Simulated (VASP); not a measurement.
# SrCd (Fm-3m) in VASP: notebook

The runs below take SrCd through single point, with r2SCAN.

Everything below comes from runs of VASP 6.6.1. Logs are shortened: lines on timing, memory, paths and dates and some standing lists are left out, and cuts for length are marked.

## 1. The cell of the first run

The structure is cubic, space group Fm-3m (No. 225). Conventional cell: a = 5.933 Å, b = 5.933 Å, c = 5.933 Å, α = 90.00°, β = 90.00°, γ = 90.00°. Sr (site symmetry m-3m) has 6 Cd at 2.97 Å within 3.9 Å. Within 3.9 Å of Cd (site symmetry m-3m) lie 6 Sr at 2.97 Å.

## 2. Single point, r2SCAN

Input file POSCAR:

```
SrCd
1.0
    0.0000000000      2.9663247599      2.9663247599
    2.9663247599      0.0000000000      2.9663247599
    2.9663247599      2.9663247599      0.0000000000
Sr Cd
1 1
Direct
    0.0000000000      0.0000000000      0.0000000000
    0.5000000000      0.5000000000      0.5000000000
```

Input file INCAR.step1:

```
SYSTEM = SrCd
PREC = Accurate
ENCUT = 550
ISMEAR = -1
SIGMA = 0.05
LREAL = .False.
LASPH = .True.
NELM = 120
NBANDS = 18
GGA = PE
ALGO = Normal
EDIFF = 1E-5
LWAVE = .True.
LCHARG = .False.
GGA_COMPAT = .False.
```

Input file INCAR.step2:

```
SYSTEM = SrCd
PREC = Accurate
ENCUT = 550
EDIFF = 1E-6
ISMEAR = -1
SIGMA = 0.05
LREAL = .False.
LASPH = .True.
NELM = 120
ALGO = Normal
ISIF = 2
LWAVE = .False.
LCHARG = .False.
METAGGA = R2SCAN
LMIXTAU = .True.
NBANDS = 18
ISTART = 1
GGA_COMPAT = .False.
```

Input file KPOINTS:

```
regular mesh
0
Gamma
  7 7 7
  0 0 0
```

Potentials or basis: VASP PAW PBE potentials, release 64 (Sr_sv, Cd).

Command:

```
$ cat potpaw_PBE.64/Sr_sv/POTCAR potpaw_PBE.64/Cd/POTCAR > POTCAR
$ cp INCAR.step1 INCAR
$ mpirun -np 1 vasp_std > vasp.out
$ cp INCAR.step2 INCAR
$ mpirun -np 1 vasp_std > vasp.out
```

OUTCAR:

```text
SYSTEM = SrCd
   PREC = Accurate
   ENCUT = 550
   EDIFF = 1E-6
   ISMEAR = -1
   LREAL = .False.
   LASPH = .True.
   NELM = 120
   ISIF = 2
   METAGGA = R2SCAN
   ISTART = 1

 ion  position               nearest neighbor table
   1  0.000  0.000  0.000-   2 2.97   2 2.97   2 2.97   2 2.97   2 2.97   2 2.97
   2  0.500  0.500  0.500-   1 2.97   1 2.97   1 2.97   1 2.97   1 2.97   1 2.97

  LATTYP: Found a face centered cubic cell.
 ALAT       =     5.9326495198

  Lattice vectors:

 A1 = (   0.0000000000,   2.9663247599,   2.9663247599)
 A2 = (   2.9663247599,   0.0000000000,   2.9663247599)
 A3 = (   2.9663247599,   2.9663247599,   0.0000000000)

Analysis of symmetry for initial positions (statically):
=====================================================================
 Subroutine PRICEL returns:
 Original cell was already a primitive cell.

 Routine SETGRP: Setting up the symmetry group for a
 face centered cubic supercell.

 Subroutine GETGRP returns: Found 48 space group operations
 (whereof 48 operations were pure point group operations)
 out of a pool of 48 trial point group operations.

The static configuration has the point symmetry O_h .

Analysis of symmetry for dynamics (positions and initial velocities):
=====================================================================
 Subroutine PRICEL returns:
 Original cell was already a primitive cell.

 Routine SETGRP: Setting up the symmetry group for a
 face centered cubic supercell.

 Subroutine GETGRP returns: Found 48 space group operations
 (whereof 48 operations were pure point group operations)
 out of a pool of 48 trial point group operations.

The dynamic configuration has the point symmetry O_h .

 Subroutine INISYM returns: Found 48 space group operations
 (whereof 48 operations are pure point group operations),
 and found     1 'primitive' translations

----------------------------------------------------------------------------------------

                                     Primitive cell

  volume of cell :      52.2019

  direct lattice vectors                    reciprocal lattice vectors
     0.000000000  2.966324760  2.966324760    -0.168558752  0.168558752  0.168558752
[... 65 lines left out ...]
   total plane-waves  NPLWV =  32768
   dimension x,y,z NGX =    32 NGY =   32 NGZ =   32
   dimension x,y,z NGXF=    64 NGYF=   64 NGZF=   64
   ions per type =               1   1
   NGX,Y,Z   is equivalent  to a cutoff of  12.68, 12.68, 12.68 a.u.
   NGXF,Y,Z  is equivalent  to a cutoff of  25.36, 25.36, 25.36 a.u.
 SYSTEM =  SrCd
   PREC   = accura    normal or accurate (medium, high low for compatibility)
   ISTART =      1    job   : 0-new  1-cont  2-samecut
   ICHARG =      0    charge: 1-file 2-atom 10-const
   ISPIN  =      1    spin polarized calculation?
   LNONCOLLINEAR =      F non collinear calculations
   LSORBIT =      F    spin-orbit coupling
   LASPH  =      T    aspherical Exc in radial PAW
   ENCUT  =  550.0 eV  40.42 Ry    6.36 a.u.   8.02  8.02  8.02*2*pi/ulx,y,z
   NELM   =    120;   NELMIN=  2; NELMDL=  0     # of ELM steps
   EDIFF  = 0.1E-05   stopping-criterion for ELM
   LREAL  =      F    real-space projection
[... 7 lines left out ...]
   TEBEG  =    0.0;   TEEND  =   0.0 temperature during run
   PSTRESS=    0.0 pullay stress
   NELECT =      22.0000    total number of electrons
   NUPDOWN=      -1.0000    fix difference up-down
   EMIN   =  10.00;   EMAX   =-10.00  energy-range for DOS
   EFERMI =   0.00;   METHOD = LEGACY
   ISMEAR =    -1;   SIGMA  =   0.05  broadening in eV -4-tet -1-fermi 0-gaus
   EFERMI_NEDOS =   21; number of points for ismear=-14 and -15
   IALGO  =     38    algorithm
   IMIX   =      4    mixing-type and parameters
     AMIX     =   0.40;   BMIX     =  1.00
     AMIX_MAG =   1.60;   BMIX_MAG =  1.00
  volume/ion in A,a.u.               =      26.10       176.14
  Fermi-wavevector in a.u.,A,eV,Ry     =   1.227403  2.319455 20.497409  1.506517
  Thomas-Fermi vector in A             =   2.362367
   LORBIT       =      0    0 simple, 1 ext, 2 COOP (PROOUT), +10 PAW based schemes
   METAGGA = R2SCAN    functional components
   LHFCALC =     F    Hartree Fock is set to
   AEXX    =    0.0000 exact exchange contribution
   IVDW    =     0    specifies the selected vdW correction
   LEPSILON=     F    determine dielectric tensor
   LRPA    =     F    only Hartree local field effects (RPA)
 non-spin polarized calculation
  energy-cutoff  :      550.00
  volume of cell :       52.20
 maximum number of plane-waves:      1541
   NGX = 17   NGY = 17   NGZ = 17

 number of electron      22.0000001 magnetization

 Free energy of the ion-electron system (eV)
  ---------------------------------------------------
  ext. energy  EPLUGINS =         0.00000000
  ---------------------------------------------------
  free energy    TOTEN  =       -34.37574255 eV

  energy without entropy =      -34.36620113  energy(sigma->0) =      -34.37097184

 E-fermi :   3.4438     XC(G=0): -10.6559

 val. band max:        3.4202488213   @ k =   0.2857   0.0000   0.0000
 cond. band min:       3.6100927954   @ k =  -0.4286   0.2857   0.1429
 fundamental gap:      0.1898439741
 Fermi energy:         3.4437568828

 k-point     1 :       0.0000    0.0000    0.0000
  band No.  band energies     occupation
      1     -33.3081      2.00000
      2     -14.7191      2.00000
      3     -14.7191      2.00000
      4     -14.7191      2.00000
      5      -6.6223      2.00000
      6      -6.6223      2.00000
[... 397 lines left out ...]
      5      -6.5256      2.00000
      6      -6.4728      2.00000
[... 10 lines left out ...]
     17      10.5936      0.00000
     18      12.1660      0.00000

------------------------ aborting loop because EDIFF is reached ----------------------------------------

  FORCE on cell =-STRESS in cart. coord.  units (eV):
  Direction    XX          YY          ZZ          XY          YZ          ZX
  --------------------------------------------------------------------------------------
  -------------------------------------------------------------------------------------
  Total        6.6127900      6.6127900      6.6127900      0.0000000      0.0000000      0.0000000
  in kB      202.9594282    202.9594282    202.9594282      0.0000000      0.0000000      0.0000000
  external PRESSURE =     202.9594282 kB  Pullay stress =       0.0000000 kB

 VOLUME and BASIS-vectors are now :
 -----------------------------------------------------------------------------
  energy-cutoff  :      550.00
  volume of cell :       52.20
      direct lattice vectors                 reciprocal lattice vectors
     0.000000000  2.966324760  2.966324760    -0.168558752  0.168558752  0.168558752
     2.966324760  0.000000000  2.966324760     0.168558752 -0.168558752  0.168558752
     2.966324760  2.966324760  0.000000000     0.168558752  0.168558752 -0.168558752

 POSITION                                       TOTAL-FORCE (eV/Angst)
 -----------------------------------------------------------------------------------
      0.00000      0.00000      0.00000         0.000000      0.000000      0.000000
      2.96632      2.96632      2.96632        -0.000000     -0.000000     -0.000000
 -----------------------------------------------------------------------------------
    total drift:                                0.000000     -0.000000      0.000000

  FREE ENERGIE OF THE ION-ELECTRON SYSTEM (eV)
  ---------------------------------------------------
  free  energy   TOTEN  =       -34.3757425471 eV

  energy  without entropy=      -34.3662011320  energy(sigma->0) =      -34.37097184
```

OSZICAR.step1:

```text
N       E                     dE             d eps       ncg     rms          rms(c)
DAV:   1     0.141459894749E+03    0.14146E+03   -0.11867E+04   720   0.123E+03
DAV:   2     0.335406728018E+01   -0.13811E+03   -0.13390E+03   786   0.292E+02
DAV:   3    -0.166319552865E+01   -0.50173E+01   -0.49663E+01  1084   0.526E+01
DAV:   4    -0.176422644456E+01   -0.10103E+00   -0.10094E+00   884   0.511E+00
DAV:   5    -0.176524358714E+01   -0.10171E-02   -0.10171E-02   908   0.449E-01    0.294E+01
DAV:   6    -0.153793321593E+01    0.22731E+00   -0.64592E-01   776   0.704E+00    0.158E+01
DAV:   7    -0.151885565405E+01    0.19078E-01   -0.59550E-02   846   0.184E+00    0.213E+00
DAV:   8    -0.151731193548E+01    0.15437E-02   -0.70007E-03   784   0.834E-01    0.356E-01
DAV:   9    -0.151721199359E+01    0.99942E-04   -0.51394E-04   952   0.157E-01    0.523E-02
DAV:  10    -0.151722494503E+01   -0.12951E-04   -0.59797E-05   924   0.362E-02    0.176E-02
DAV:  11    -0.151722875561E+01   -0.38106E-05   -0.10622E-06   406   0.680E-03
   1 F= -.15172288E+01 E0= -.15119800E+01  d E =-.104975E-01
```

Wall time 39 s (1 thread of Intel Xeon Platinum 8488C (Sapphire Rapids), shared host); peak memory 0.19 GiB.

Results:

| Quantity | Value |
| --- | --- |
| Free energy | -34.3757 eV |
| Pressure | 20.3 GPa |
| Band gap on the k mesh | zero (bands 11 and 12 overlap by 3.56 eV) |

Levels at points of the mesh, in eV from the Fermi level:
```
           k point  band 9  band 10  band 11  band 12  band 13  band 14
(0.00, 0.00, 0.00)   -9.95    -6.77     3.21     3.21     3.21     4.94
```

Caveat: the cell stands under pressure; the PAW data sets were made with another functional, which shifts forces and pressure a little.

## 3. Single point, r2SCAN

This run uses another cell than the first one, of 38.87 Å³/atom.

Input file POSCAR:

```
SrCd
1.0
    0.0000000000      3.3873940929      3.3873940929
    3.3873940929      0.0000000000      3.3873940929
    3.3873940929      3.3873940929      0.0000000000
Sr Cd
1 1
Direct
    0.0000000000      0.0000000000      0.0000000000
    0.5000000000      0.5000000000      0.5000000000
```

Input file INCAR.step1:

```
SYSTEM = SrCd
  PREC = Accurate
  ENCUT = 550
  ISMEAR = -1
  SIGMA = 0.05
  LREAL = .FALSE.
  LASPH = .TRUE.
  NELM = 120
  NBANDS = 18
  GGA = PE
  ALGO = Normal
  EDIFF = 1E-5
  LWAVE = .TRUE.
  LCHARG = .FALSE.
  GGA_COMPAT = .FALSE.
```

Input file INCAR.step2:

```
SYSTEM = SrCd
  PREC = Accurate
  ENCUT = 550
  EDIFF = 1E-6
  ISMEAR = -1
  SIGMA = 0.05
  LREAL = .FALSE.
  LASPH = .TRUE.
  NELM = 120
  ALGO = Normal
  ISIF = 2
  LWAVE = .FALSE.
  LCHARG = .FALSE.
  METAGGA = R2SCAN
  LMIXTAU = .TRUE.
  NBANDS = 18
  ISTART = 1
  GGA_COMPAT = .FALSE.
```

Input file KPOINTS:

```
Automatic mesh
0
G
  7 7 7
  0 0 0
```

Potentials or basis: VASP PAW PBE potentials, release 64 (Sr_sv, Cd).

Command:

```
$ cat potpaw_PBE.64/Sr_sv/POTCAR potpaw_PBE.64/Cd/POTCAR > POTCAR
$ cp INCAR.step1 INCAR
$ mpirun -np 1 vasp_std > vasp.out
$ cp INCAR.step2 INCAR
$ mpirun -np 1 vasp_std > vasp.out
```

OUTCAR:

```text
SYSTEM = SrCd
   PREC = Accurate
   ENCUT = 550
   EDIFF = 1E-6
   ISMEAR = -1
   LREAL = .FALSE.
   LASPH = .TRUE.
   NELM = 120
   ISIF = 2
   METAGGA = R2SCAN
   ISTART = 1

 ion  position               nearest neighbor table
   1  0.000  0.000  0.000-   2 3.39   2 3.39   2 3.39   2 3.39   2 3.39   2 3.39
   2  0.500  0.500  0.500-   1 3.39   1 3.39   1 3.39   1 3.39   1 3.39   1 3.39

  LATTYP: Found a face centered cubic cell.
 ALAT       =     6.7747881858

[... 600 lines left out ...]
     18       7.6364      0.00000

------------------------ aborting loop because EDIFF is reached ----------------------------------------

  FORCE on cell =-STRESS in cart. coord.  units (eV):
  Direction    XX          YY          ZZ          XY          YZ          ZX
  --------------------------------------------------------------------------------------
  -------------------------------------------------------------------------------------
  Total        0.0158098      0.0158098      0.0158098      0.0000000     -0.0000000      0.0000000
  in kB        0.3258435      0.3258435      0.3258435      0.0000000     -0.0000000      0.0000000
  external PRESSURE =       0.3258435 kB  Pullay stress =       0.0000000 kB

 VOLUME and BASIS-vectors are now :
 -----------------------------------------------------------------------------
  energy-cutoff  :      550.00
  volume of cell :       77.74
      direct lattice vectors                 reciprocal lattice vectors
     0.000000000  3.387394093  3.387394093    -0.147606091  0.147606091  0.147606091
     3.387394093  0.000000000  3.387394093     0.147606091 -0.147606091  0.147606091
     3.387394093  3.387394093  0.000000000     0.147606091  0.147606091 -0.147606091

 POSITION                                       TOTAL-FORCE (eV/Angst)
 -----------------------------------------------------------------------------------
      0.00000      0.00000      0.00000         0.000000     -0.000000      0.000000
      3.38739      3.38739      3.38739        -0.000000      0.000000     -0.000000
 -----------------------------------------------------------------------------------
    total drift:                                0.000000     -0.000000      0.000000

  FREE ENERGIE OF THE ION-ELECTRON SYSTEM (eV)
  ---------------------------------------------------
  free  energy   TOTEN  =       -35.5262320322 eV

  energy  without entropy=      -35.5174694446  energy(sigma->0) =      -35.52185074
```

OSZICAR.step1:

```text
N       E                     dE             d eps       ncg     rms          rms(c)
DAV:   1     0.135894726571E+03    0.13589E+03   -0.11297E+04   720   0.117E+03
DAV:   2     0.285275962909E+01   -0.13304E+03   -0.12963E+03   766   0.273E+02
DAV:   3    -0.270228711038E+01   -0.55550E+01   -0.55334E+01  1142   0.519E+01
DAV:   4    -0.279875875608E+01   -0.96472E-01   -0.96418E-01   892   0.495E+00
DAV:   5    -0.279977573016E+01   -0.10170E-02   -0.10160E-02   920   0.470E-01    0.155E+01
DAV:   6    -0.272293225899E+01    0.76843E-01   -0.28172E-01   776   0.421E+00    0.836E+00
DAV:   7    -0.272305415128E+01   -0.12189E-03   -0.41904E-02   784   0.154E+00    0.102E+00
DAV:   8    -0.272266729812E+01    0.38685E-03   -0.49250E-03   874   0.642E-01    0.227E-01
DAV:   9    -0.272266634645E+01    0.95167E-06   -0.64287E-04   942   0.161E-01    0.316E-02
DAV:  10    -0.272268260961E+01   -0.16263E-04   -0.65636E-05   930   0.358E-02    0.176E-02
DAV:  11    -0.272269010277E+01   -0.74932E-05   -0.35523E-06   408   0.126E-02
   1 F= -.27226901E+01 E0= -.27180655E+01  d E =-.924926E-02
```

It took 86 s on 1 thread of Intel Xeon Platinum 8488C (Sapphire Rapids), shared host; peak memory 0.26 GiB.

What came out:

* Free energy: -35.5262 eV
* Pressure: 0.0 GPa
* Band gap on the k mesh: zero (bands 11 and 12 overlap by 3.20 eV)

Caveat: the PAW data sets were made with another functional, which shifts forces and pressure a little.

The gap in the log of VASP goes by the Fermi energy; the results here count the filled bands.